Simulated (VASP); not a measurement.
These are PBEsol GGA, VASP's PBE PAW potentials (set 64) (plane waves; VASP) values and carry that method's errors.

VASP ran on this input.

**INCAR**
```
ALGO  =  Normal
EDIFF  =  1E-6
ENCUT  =  300
GGA  =  PS
ISIF  =  2
ISMEAR  =  -1
LASPH  =  .True.
LCHARG  =  .False.
LMAXMIX  =  4
LREAL  =  .False.
LWAVE  =  .False.
NELM  =  100
PREC  =  Accurate
SIGMA  =  0.1
SYSTEM  =  Tl2Pd
```

KPOINTS:
```
Automatic mesh
0
Gamma
3 3 3
0 0 0
```

File POSCAR:
```
Tl2Pd
1.0
 -3.3560000000   3.3560000000   2.8740000000
  3.3560000000  -3.3560000000   2.8740000000
  3.3560000000   3.3560000000  -2.8740000000
Pd Tl
2 4
Cart
  0.0000000000   0.0000000000   1.4370000000
  0.0000000000   0.0000000000   4.3110000000
  1.1115072000   4.4675072000  -0.0000000000
  2.2444928000   1.1115072000   0.0000000000
  2.2444928000  -1.1115072000   2.8740000000
  1.1115072000   2.2444928000   2.8740000000
```

POTCAR, in this order: Pd Tl_d (PBE.64 set). Program: vasp_std.

What will the output report for the number of irreducible k-points (NKPTS), largest plane-wave count, number of space-group operations, FFT grid (NGX, NGY, NGZ)?

* **number of irreducible k-points (NKPTS)**: 6
* **largest plane-wave count**: 1548
* **number of space-group operations**: 16
* **FFT grid (NGX, NGY, NGZ)**: 32 × 32 × 32

The structure comes from a measured Tl2Pd entry (I4/mcm) of the Crystallography Open Database, whose conditions weren't checked. The cell was not relaxed at this level. The k-mesh is coarse (spacing up to 0.48 per Å, 2π included), so the numbers may not be converged in it. The run is one of a series of settings (KPOINTS 3×3×3 Γ-centred mesh against the base run), some of them coarse on purpose.
